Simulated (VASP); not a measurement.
VASP runs on GaP (space group F-43m) share one base input (PBE GGA, plane waves, VASP's PBE PAW potentials (set 64)) and change the settings named in each case.

**KPOINTS**
```
Regular mesh
0
Gamma
 5 5 5
```

INCAR:
```
SYSTEM  =  GaP
PREC  =  Accurate; ENCUT  =  300; LREAL  =  .FALSE.
LASPH  =  .TRUE.
EDIFF  =  1E-6; NELM  =  100; ALGO  =  Normal
LMAXMIX  =  4
ISMEAR  =  0; SIGMA  =  0.01
GGA  =  PE
ISIF  =  2
LWAVE  =  .FALSE.; LCHARG  =  .FALSE.
```

**POSCAR**
```
GaP
1
    0.0000000000     2.7797810000     2.7797810000
    2.7797810000     0.0000000000     2.7797810000
    2.7797810000     2.7797810000     0.0000000000
Ga P
1 1
Direct
  0.0000000000   0.0000000000   0.0000000000
  0.2500000000   0.2500000000   0.2500000000
```

POTCAR, in this order: Ga_d P (PBE.64 set). Program: vasp_std.

### Question
The input is changed, and against the base run the pressure falls by 0.10 GPa; the band gap falls by 0.03 eV. What was changed between the two runs?
(A) GGA_COMPAT = .FALSE., LNONCOLLINEAR = .TRUE., LSORBIT = .TRUE., MAGMOM = 0.0 0.0 0.0 0.0 0.0 0.0, program vasp_ncl
(B) KPOINTS 1×1×1 Γ-centred mesh
(C) GGA = PS

### Answer
A, GGA_COMPAT = .FALSE., LNONCOLLINEAR = .TRUE., LSORBIT = .TRUE., MAGMOM = 0.0 0.0 0.0 0.0 0.0 0.0, program vasp_ncl

At this cut-off the stress carries a Pulay error, which pulls relaxed volumes low.

The structure comes from a computed database's GaP entry, with the cell scaled to a slightly stretched volume; how it stands against other phases isn't given here. The cell was not relaxed at this level.
